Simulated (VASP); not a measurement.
Here is the system:

```yaml
crystal:
  lattice:
    - [-1.67250, 1.60817, 3.93391]
    - [1.67250, -1.60817, 3.93391]
    - [1.67250, 1.60817, -3.93391]
  atoms:
    - { symbol: Si, position: [0.66490, 0.66490, 0.00000] }
    - { symbol: Si, position: [0.33510, 0.33510, 0.00000] }
    - { symbol: Mo, position: [0.00000, 0.00000, 0.00000] }
```

Level of theory: PBE GGA, VASP's PBE PAW potentials (set 64) (plane waves; VASP). Settings: 480 eV cut-off, 12×12×12 Γ-centred mesh, first-order Methfessel-Paxton smearing of 0.10 eV, potentials Si Mo_sv.

Task: Give the force on each atom (eV/Å).

Result: 
```tsv
atom	Fx	Fy	Fz
Si1	0.000	0.000	-0.067
Si2	0.000	0.000	0.067
Mo3	0.000	0.000	0.000
```

Task: Give the stress tensor in GPa (positive for a compressed cell).

Result: 
```
-13.73    0.00    0.00
  0.00   -3.68    0.00
  0.00    0.00   -2.70
```
The pressure is its mean diagonal, -6.70 GPa.

The compound is MoSi2 in the MoSi2 type structure. This cell was strained or had an atom moved on purpose.
